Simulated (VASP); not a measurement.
A run of VASP 6.6.1 is set up as follows.

INCAR

```
PREC     = Accurate       # precision mode
ENCUT    = 520            # plane-wave cutoff, eV
EDIFF    = 1E-6           # SCF threshold, eV
ISMEAR   = 0              # smearing method
SIGMA    = 0.1            # smearing width, eV
LREAL    = False          # projectors in reciprocal space
LASPH    = True           # aspherical terms in the spheres
NELM     = 60             # most SCF steps
ALGO     = Normal         # electronic algorithm
ISIF     = 2              # what is computed and relaxed
LWAVE    = False          # write WAVECAR
LCHARG   = False          # write CHGCAR
GGA      = PE             # functional
NBANDS   = 34             # bands
```

Contents of KPOINTS:

```
Automatic mesh
0
Gamma
  4 4 4
```

The input POSCAR:

```
Cd2BiO2
1.0
    4.9471343880      0.0000000000      0.0000000000
    0.0000000000      4.9471343880      0.0000000000
    0.0000000000      0.0000000000      4.4459296681
Cd Bi O
2 1 2
Direct
    0.5000000000      0.0000000000      0.3048014802
    0.0000000000      0.5000000000      0.3048014802
    0.5000000000      0.5000000000      0.8051316011
    0.5000000000      0.0000000000      0.8047043192
    0.0000000000      0.5000000000      0.8047043192
```

Potentials or basis: VASP PAW PBE potentials, release 64 (Cd, Bi_d, O).

Command:

```sh
$ cat potpaw_PBE.64/Cd/POTCAR potpaw_PBE.64/Bi_d/POTCAR potpaw_PBE.64/O/POTCAR > POTCAR
$ mpirun -np 1 vasp_std > vasp.out
```

Problem. What does it give for the band gap on the k mesh?

Solution. Zero (an odd number of electrons rules out a gap without spin polarisation).

Problem. Predict the pressure.

Solution. 0.4 GPa.

Problem. Estimate the largest force.

Solution. 0.004 eV/Å.

Stress tensor (GPa, compression positive):
```
0.15 0.00 0.00
0.00 0.15 0.00
0.00 0.00 0.77
```

Caveat: spin-orbit coupling is left out, which moves the levels of the heavy elements.

Timing: the PBE single point behind this (5 atoms in its input) took 44 s (wall time) on one MPI rank of AMD EPYC 9R45 (Zen 5). The host was shared with other jobs, which can slow a run.
